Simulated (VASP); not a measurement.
Given:

```
Pd
1.0
   -1.57228     1.57228     1.57228
    1.57228    -1.57228     1.57228
    1.57228     1.57228    -1.57228
Pd
1
Cartesian
  0.00000   0.00000   0.00000
```

All values below come from r2SCAN meta-GGA, VASP's PBE PAW potentials (set 64) (plane waves; VASP). Run with 400 eV cut-off, 15×15×15 Γ-centred mesh, first-order Methfessel-Paxton smearing of 0.10 eV, potentials Pd.

Energy and stress use the plane-wave basis of the starting cell.

Question: The ions, cell shape and volume are relaxed. Predict the relaxed structure.

Answer: 
```
Pd
1.0
   -1.55532     1.55532     1.55532
    1.55532    -1.55532     1.55532
    1.55532     1.55532    -1.55532
Pd
1
Cartesian
  0.00000   0.00000   0.00000
```
Space group Im-3m (229), at a tolerance of 0.03 Å.

Question: How do energy and volume change from the first to the last step?

Answer: The energy (σ→0) changes by -9.2 meV/atom and the volume by -3.2 %, in 3 ionic steps.

The structure comes from a computed database's Pd entry (Im-3m); how it stands against other phases isn't given here. This run relaxes it. Symmetry was kept, so distortions that lower it aren't found.
